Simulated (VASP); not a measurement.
Computed with PBEsol GGA, VASP's PBE PAW potentials (set 64) (plane waves; VASP).

Input for VASP

INCAR:
```
SYSTEM = P
PREC = Accurate
ENCUT = 500
EDIFF = 1E-6
NELM = 100
ALGO = Normal
LREAL = .FALSE.
LASPH = .TRUE.
ISMEAR = 1
SIGMA = 0.1
GGA = PS
LWAVE = .FALSE.
LCHARG = .FALSE.
IBRION = 2
ISIF = 3
NSW = 40
EDIFFG = -0.02
PSTRESS = 50
```

**POSCAR**
```
P
1
    1.6806694548    -4.8894693787     0.0000000000
    1.6806694548     4.8894693787    -0.0000000000
    0.0000000000     0.0000000000     3.7711495850
P
4
Direct
  0.1122290301   0.8877709699   0.9448447589
  0.3877709699   0.6122290301   0.4448447589
  0.6122290301   0.3877709699   0.5551552411
  0.8877709699   0.1122290301   0.0551552411
```

### KPOINTS
```
Automatic mesh
0
G
10 10 8
```

POTCAR, in this order: P (PBE.64 set). Program: vasp_std.

The resulting files:

File OSZICAR:
```
       N       E                     dE             d eps       ncg     rms          rms(c)
DAV:   1     0.587646359189E+02    0.58765E+02   -0.86542E+03  4340   0.121E+03
DAV:   2    -0.193486228450E+02   -0.78113E+02   -0.76009E+02  5746   0.176E+02
DAV:   3    -0.230290277532E+02   -0.36804E+01   -0.36424E+01  5888   0.397E+01
DAV:   4    -0.230717499217E+02   -0.42722E-01   -0.42694E-01  5342   0.499E+00
DAV:   5    -0.230724279270E+02   -0.67801E-03   -0.67785E-03  6020   0.548E-01    0.106E+01
DAV:   6    -0.229661623407E+02    0.10627E+00   -0.63475E-02  5306   0.167E+00    0.619E+00
DAV:   7    -0.229207069047E+02    0.45455E-01   -0.91170E-02  5716   0.201E+00    0.296E-01
DAV:   8    -0.229201715813E+02    0.53532E-03   -0.10428E-02  5122   0.745E-01    0.211E-01
DAV:   9    -0.229201365983E+02    0.34983E-04   -0.54813E-04  5918   0.157E-01    0.976E-02
DAV:  10    -0.229201169904E+02    0.19608E-04   -0.67177E-05  5350   0.516E-02    0.416E-02
DAV:  11    -0.229201179052E+02   -0.91487E-06   -0.97408E-06  5684   0.230E-02
   1 F= -.20985892E+02 E0= -.20985989E+02  d E =-.209859E+02
       N       E                     dE             d eps       ncg     rms          rms(c)
DAV:   1    -0.229221930682E+02   -0.20761E-02   -0.67627E-03  4778   0.506E-01    0.583E-02
DAV:   2    -0.229221420986E+02    0.50970E-04   -0.30787E-04  5880   0.114E-01    0.300E-02
DAV:   3    -0.229221235726E+02    0.18526E-04   -0.57495E-05  5438   0.476E-02    0.755E-03
DAV:   4    -0.229221228505E+02    0.72215E-06   -0.51469E-06  5090   0.158E-02
   2 F= -.20986121E+02 E0= -.20986199E+02  d E =-.228894E-03
       N       E                     dE             d eps       ncg     rms          rms(c)
DAV:   1    -0.229229692714E+02   -0.84570E-03   -0.14125E-03  4832   0.231E-01    0.256E-02
DAV:   2    -0.229229583685E+02    0.10903E-04   -0.62452E-05  5836   0.513E-02    0.131E-02
DAV:   3    -0.229229540840E+02    0.42846E-05   -0.12203E-05  5430   0.219E-02    0.352E-03
DAV:   4    -0.229229537654E+02    0.31856E-06   -0.10289E-06  2956   0.735E-03
   3 F= -.20986140E+02 E0= -.20986209E+02  d E =-.248155E-03
       N       E                     dE             d eps       ncg     rms          rms(c)
DAV:   1    -0.229211030580E+02    0.18510E-02   -0.10022E-02  4820   0.592E-01    0.802E-02
DAV:   2    -0.229210687702E+02    0.34288E-04   -0.46070E-04  5638   0.156E-01    0.363E-02
DAV:   3    -0.229210381664E+02    0.30604E-04   -0.56359E-05  5576   0.484E-02    0.128E-02
DAV:   4    -0.229210369550E+02    0.12114E-05   -0.13087E-05  5486   0.224E-02    0.420E-03
DAV:   5    -0.229210371919E+02   -0.23695E-06   -0.60434E-07  2734   0.587E-03
   4 F= -.20986266E+02 E0= -.20986322E+02  d E =-.126075E-03
```

File OUTCAR:
```
------------------------ aborting loop because EDIFF is reached ----------------------------------------
  FORCE on cell =-STRESS in cart. coord.  units (eV):
  Direction    XX          YY          ZZ          XY          YZ          ZX
  --------------------------------------------------------------------------------------
  Total        1.9482604      1.9627337      1.9739893      0.0000000      0.0000000      0.0000000
  in kB       50.3486037     50.7226348     51.0135127      0.0000000      0.0000000      0.0000000
  external PRESSURE =       0.6949171 kB  Pullay stress =      50.0000000 kB
  volume of cell :       62.00
      direct lattice vectors                 reciprocal lattice vectors
     1.674931919 -4.894248691 -0.000000000     0.298519596 -0.102160726  0.000000000
     1.674931919  4.894248691  0.000000000     0.298519596  0.102160726 -0.000000000
     0.000000000  0.000000000  3.781437877     0.000000000 -0.000000000  0.264449670
 POSITION                                       TOTAL-FORCE (eV/Angst)
 -----------------------------------------------------------------------------------
      1.67493      3.79631      3.57422         0.000000      0.003217     -0.011543
      1.67493      1.09794      1.68350         0.000000     -0.003217     -0.011543
      1.67493     -1.09794      2.09794         0.000000      0.003217      0.011543
      1.67493     -3.79631      0.20722         0.000000     -0.003217      0.011543
 -----------------------------------------------------------------------------------
    total drift:                               -0.000000      0.000000     -0.000000
  FREE ENERGIE OF THE ION-ELECTRON SYSTEM (eV)
  ---------------------------------------------------
  free  energy   TOTEN  =       -22.9210371919 eV

  energy  without entropy=      -22.9212053727  energy(sigma->0) =      -22.92109325
  enthalpy is  TOTEN    =       -20.9862661447 eV   P V=        1.9347710472

 reached required accuracy - stopping structural energy minimisation
```
(Selected blocks of OUTCAR.)

File CONTCAR:
```
P
   1.00000000000000
     1.6749319185206553   -4.8942486906021774   -0.0000000000000000
     1.6749319185206553    4.8942486906021774    0.0000000000000000
     0.0000000000000000    0.0000000000000000    3.7814378772035826
  P
     4
Direct
     0.1121663927284232    0.8878336072715839    0.9452003876431586
     0.3878336072715768    0.6121663927284161    0.4452003876431587
     0.6121663927284161    0.3878336072715768    0.5547996123568414
     0.8878336072715839    0.1121663927284232    0.0547996123568413
```

### OUTCAR
```
 val. band max:        8.9384357595   @ k =  -0.4000   0.4000   0.1250

 cond. band min:       8.9574257118   @ k =   0.2000   0.2000   0.1250


 Fermi energy:         8.9388395969

 k-point     1 :       0.0000    0.0000    0.0000
  band No.  band energies     occupation
      1      -7.6958      2.00000
      2      -3.5923      2.00000
      3       0.5429      2.00000
      4       0.7621      2.00000
      5       3.3421      2.00000
      6       4.4111      2.00000
      7       5.4819      2.00000
      8       5.7226      2.00000
      9       6.1834      2.00000
     10       7.6722      2.00000
     11      10.2282     -0.00000
     12      10.7053     -0.00000
     13      10.8034     -0.00000
     14      13.2281      0.00000

 k-point     2 :       0.1000    0.0000    0.0000
  band No.  band energies     occupation
      1      -7.5651      2.00000
      2      -3.5185      2.00000
      3       0.2675      2.00000
      4       0.9330      2.00000
      5       3.4739      2.00000
      6       3.9321      2.00000
      7       4.2059      2.00000
      8       6.2341      2.00000
      9       6.6362      2.00000
     10       7.9496      2.00000
     11      10.8029     -0.00000
     12      10.9272     -0.00000
     13      11.4583      0.00000
     14      12.5608      0.00000

 k-point     3 :       0.2000    0.0000    0.0000
  band No.  band energies     occupation
      1      -7.1746      2.00000
      2      -3.2889      2.00000
      3      -0.5990      2.00000
      4       1.4313      2.00000
      5       2.3418      2.00000
      6       3.8641      2.00000
      7       3.9160      2.00000
      8       6.3824      2.00000
      9       6.9567      2.00000
     10       8.2069      2.00000
     11      11.0574      0.00000
     12      11.4286      0.00000
     13      11.7553      0.00000
     14      12.2849      0.00000

 k-point     4 :       0.3000   -0.0000    0.0000
  band No.  band energies     occupation
...
```

Without a dispersion term in the relaxation, distances and binding between the weakly bound layers, chains or molecules are unreliable, and so is what depends on them.

The compound is P in the black structure. This run relaxes it under an external pressure of 5 GPa. Symmetry was kept, so distortions that lower it aren't found.
